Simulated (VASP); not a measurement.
Computed with PBEsol GGA, VASP's PBE PAW potentials (set 64) (plane waves; VASP 6.6.1).

Input for VASP

INCAR:
```
# general
SYSTEM  = LiI
PREC    = Accurate
ENCUT   = 520
LREAL   = .FALSE.
LASPH   = .TRUE.

# electronic loop
EDIFF   = 1E-7
NELM    = 100
ALGO    = Normal
LMAXMIX = 4

# smearing
ISMEAR  = -5

# functional
GGA     = PS

# ions
ISIF    = 2

# output
LWAVE   = .FALSE.
LCHARG  = .TRUE.
LORBIT  = 11
NEDOS   = 601
```

### KPOINTS
```
K-points
0
gamma
9 9 9
0 0 0
```

File POSCAR:
```
LiI
1
    0.0000000000     2.9530391744     2.9530391744
    2.9530391744     0.0000000000     2.9530391744
    2.9530391744     2.9530391744     0.0000000000
Li I
1 1
Direct
  0.0000000000   0.0000000000   0.0000000000
  0.5000000000   0.5000000000   0.5000000000
```

POTCAR, in this order: Li_sv I (PBE.64 set). Program: vasp_std.

Problem. Estimate the energy per atom (σ→0).

Solution. 
```yaml
energy per atom (σ→0): -3.078 eV/atom
```

OSZICAR:
```
...
DAV:   8    -0.615698891318E+01   -0.21417E-03   -0.23601E-03   693   0.365E-01    0.515E-02
DAV:   9    -0.615699187394E+01   -0.29608E-05   -0.63756E-05   903   0.732E-02    0.200E-02
DAV:  10    -0.615699354918E+01   -0.16752E-05   -0.84196E-06   752   0.229E-02    0.951E-03
DAV:  11    -0.615699613871E+01   -0.25895E-05   -0.19085E-06   750   0.120E-02    0.507E-03
DAV:  12    -0.615699669570E+01   -0.55698E-06   -0.75147E-08   662   0.231E-03    0.304E-03
DAV:  13    -0.615699627991E+01    0.41579E-06   -0.41045E-08   385   0.165E-03    0.503E-04
DAV:  14    -0.615699633483E+01   -0.54922E-07   -0.43984E-09   348   0.649E-04
   1 F= -.61569963E+01 E0= -.61569963E+01  d E =0.000000E+00
```

The structure was generated: LiI was put into the rock salt type (Fm-3m), which need not be its known phase. It was relaxed first, which changed the volume by +7 %.
